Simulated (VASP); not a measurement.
# SrCo2: single point with PBE

The system is SrCo2.

```
Sr Co
1.0
     3.27401    0.00000    0.00000
    -1.63701    2.83538    0.00000
     0.00000    0.00000    5.54480
Sr Co
1 2
Direct
  0.00000 0.00000 0.00000
  0.33333 0.66667 0.23408
  0.66667 0.33333 0.76592
```

The cell was built by a generator and needn't be a form met in nature.

- Program: VASP 6.6.1
- Task: single point
- Functional: PBE
- Potentials or basis: VASP PAW PBE potentials, release 64 (Sr_sv, Co)
- Cutoff: 520 eV
- k mesh: 9 × 9 × 5
- Occupations: fermi-dirac, width 0.05 eV
- Spin: collinear spin, ferromagnetic start
- Starting moments: [0.0, 2.0, 2.0] μB
- Further INCAR settings: ALGO = Normal; EDIFF = 1e-07; NBANDS = 25

```json
{"Pressure": "28.9 GPa", "Largest force": "5.106 eV/Å", "Band gap on the k mesh": "none (metal or under the smearing width)", "Net moment": "1.63 μB per cell", "Site moments": "Sr -0.09; Co +0.89 μB", "Valence electrons inside the program's atomic spheres": "Sr 8.98; Co 8.28"}
```

Forces in eV/Å, atoms in the order of the input:
```
Sr   0.000  0.000  0.000
Co   0.000  0.000  5.106
Co   0.000  0.000 -5.106
```

Stress tensor (GPa, compression positive):
```
31.25  0.00  0.00
 0.00 31.25  0.00
 0.00  0.00 24.25
```

Levels at points of the mesh, in eV from the Fermi level:
Spin up:
| k point | band 11 | band 12 | band 13 | band 14 | band 15 | band 16 | band 17 | band 18 | band 19 | band 20 |
| --- | --- | --- | --- | --- | --- | --- | --- | --- | --- | --- |
| (0.00, 0.00, 0.00) | -1.67 | -1.10 | -1.10 | -0.69 | -0.69 | 0.15 | 2.28 | 5.13 | 5.13 | 8.65 |
Spin down:
```
           k point  band 10  band 11  band 12  band 13  band 14  band 15  band 16  band 17
(0.00, 0.00, 0.00)    -1.44    -1.21    -0.51    -0.51     0.35     0.56     0.56     2.52
```

Wall time 100 s on 1 thread of Intel(R) Xeon(R) Platinum 8488C (Sapphire Rapids), on a shared host, peak memory 0.24 GiB.

Caveat: the pressure on the cell as given is tens of GPa; forces of over 1 eV/Å show positions far from the minimum, so gaps and moduli don't describe the material at rest.
